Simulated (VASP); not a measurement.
These are LDA (Ceperley-Alder, Perdew-Zunger), VASP's LDA PAW potentials (set 64) (plane waves; VASP) values and carry that method's errors.

A VASP calculation is set up with these files.

File POSCAR:
```
CsSnBr3
1
    5.6572859945     0.0000000000     0.0000000000
    0.0000000000     5.6572859945     0.0000000000
    0.0000000000    -0.0000000000     5.6572859945
Cs Sn Br
1 1 3
Direct
  0.0000000000   0.0000000000   0.0000000000
  0.5000000000   0.5000000000   0.5000000000
  0.5000000000   0.0000000000   0.5000000000
  0.0000000000   0.5000000000   0.5000000000
  0.5000000000   0.5000000000   0.0000000000
```

**KPOINTS**
```
Automatic mesh
0
Gamma
4 4 4
0 0 0
```

### INCAR
```
SYSTEM = CsSnBr3
PREC = Accurate; ENCUT = 400; LREAL = F
LASPH = T
EDIFF = 1E-6; NELM = 100; ALGO = Normal
LMAXMIX = 4
ISMEAR = 0; SIGMA = 0.05
IBRION = 2; NSW = 60; ISIF = 3
EDIFFG = -0.02
LWAVE = F; LCHARG = F
```

POTCAR, in this order: Cs_sv Sn_d Br (LDA.64 set). Program: vasp_std.

Q: What will the output report for the number of irreducible k-points (NKPTS), number of bands (NBANDS), largest plane-wave count, number of space-group operations, FFT grid (NGX, NGY, NGZ)?

A: 
```yaml
number of irreducible k-points (NKPTS): 10
number of bands (NBANDS): 26
largest_plane_wave_count: 3328
number_of_space_group_operations: 48
FFT grid (NGX, NGY, NGZ): 40 × 40 × 40
```

The structure comes from a computed database's CsSnBr3 entry (Pm-3m); how it stands against other phases isn't given here. This run relaxes it. Symmetry was kept, so distortions that lower it aren't found. The start is the result of an earlier pass.
